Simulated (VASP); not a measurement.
VASP ran on this input.

File KPOINTS:
```
Automatic mesh
0
Gamma
6 6 6
0 0 0
```

### POSCAR
```
NaCl
1
    0.0000000000     2.8764000000     2.8764000000
    2.8764000000     0.0000000000     2.8764000000
    2.8764000000     2.8764000000     0.0000000000
Na Cl
1 1
Direct
  0.0000000000   0.0000000000   0.0000000000
  0.5000000000   0.5000000000   0.5000000000
```

### INCAR
```
SYSTEM = NaCl
PREC = Accurate
ENCUT = 400
EDIFF = 1E-6
NELM = 4
ALGO = Normal
LREAL = .FALSE.
LASPH = .TRUE.
ISMEAR = 0
SIGMA = 0.05
GGA = PE
LWAVE = .FALSE.
LCHARG = .FALSE.
ISIF = 2
```

POTCAR, in this order: Na_pv Cl (PBE.64 set). Program: vasp_std.

The resulting files:

standard output:
```
 POSCAR found type information on POSCAR NaCl
 POSCAR found :  2 types and       2 ions
 Reading from existing POTCAR
 Reading from existing POTCAR
 LDA part: xc-table for (Slater+PW92), standard interpolation
 POSCAR, INCAR and KPOINTS ok, starting setup
 WAVECAR not read
 entering main loop
       N       E                     dE             d eps       ncg     rms          rms(c)
DAV:   1     0.786793282633E+02    0.78679E+02   -0.66826E+03   360   0.103E+03
DAV:   2     0.322733573535E+00   -0.78357E+02   -0.71631E+02   379   0.239E+02
DAV:   3    -0.681248801910E+01   -0.71352E+01   -0.70834E+01   418   0.750E+01
DAV:   4    -0.698236364834E+01   -0.16988E+00   -0.16975E+00   406   0.122E+01

 -----------------------------------------------------------------------------
|                                                                             |
|           W    W    AA    RRRRR   N    N  II  N    N   GGGG   !!!           |
|           W    W   A  A   R    R  NN   N  II  NN   N  G    G  !!!           |
|           W    W  A    A  R    R  N N  N  II  N N  N  G       !!!           |
|           W WW W  AAAAAA  RRRRR   N  N N  II  N  N N  G  GGG   !            |
|           WW  WW  A    A  R   R   N   NN  II  N   NN  G    G                |
|           W    W  A    A  R    R  N    N  II  N    N   GGGG   !!!           |
|                                                                             |
|     The electronic self-consistency was not achieved in the given           |
|     number of steps (NELM). The forces and other quantities evaluated       |
|     might not be reliable so examine the results carefully. If you find     |
|     spurious results, we suggest increasing NELM, if you were close to      |
|     convergence or switching to a different ALGO or adjusting the           |
|     density mixing parameters otherwise.                                    |
|                                                                             |
 -----------------------------------------------------------------------------

   1 F= -.69823636E+01 E0= -.69823636E+01  d E =-.147654E-19
```

**OUTCAR**
```
------------------------ aborting loop EDIFF was not reached (unconverged)  ----------------------------
  FORCE on cell =-STRESS in cart. coord.  units (eV):
  Direction    XX          YY          ZZ          XY          YZ          ZX
  --------------------------------------------------------------------------------------
  Total        5.8262754      5.8262754      5.8262754      0.0000000      0.0000000     -0.0000000
  in kB      196.1208457    196.1208457    196.1208457      0.0000000      0.0000000     -0.0000000
  external PRESSURE =     196.1208457 kB  Pullay stress =       0.0000000 kB
  volume of cell :       47.60
      direct lattice vectors                 reciprocal lattice vectors
     0.000000000  2.876400000  2.876400000    -0.173828397  0.173828397  0.173828397
     2.876400000  0.000000000  2.876400000     0.173828397 -0.173828397  0.173828397
     2.876400000  2.876400000  0.000000000     0.173828397  0.173828397 -0.173828397
  FREE ENERGIE OF THE ION-ELECTRON SYSTEM (eV)
  ---------------------------------------------------
  free  energy   TOTEN  =        -6.9823636483 eV

  energy  without entropy=       -6.9823636483  energy(sigma->0) =       -6.98236365
```
(Selected blocks of OUTCAR.)

Problem. Read input and log: which fault does this run have?
A) NELM is too small, so the electronic loop ends before EDIFF is met
B) SIGMA is far too large
C) a line-mode KPOINTS file was used for a self-consistent run
D) a metal was run with a tiny SIGMA on a coarse mesh

Solution. A, NELM is too small, so the electronic loop ends before EDIFF is met. Convergence was not reached. Against the sound run, the energy per atom (σ→0) falls by 0.104 eV/atom; the pressure rises by 20.45 GPa; the band gap goes up by 0.61 eV.

To mend it, set NELM = 100.

The mended run (PBE GGA, plane waves, VASP's PBE PAW potentials (set 64)) converges, and its OSZICAR ends with
```
   1 F= -.67747290E+01 E0= -.67747290E+01  d E =-.295514E-16
```

The compound is NaCl in the rock salt structure. The cell was not relaxed at this level.
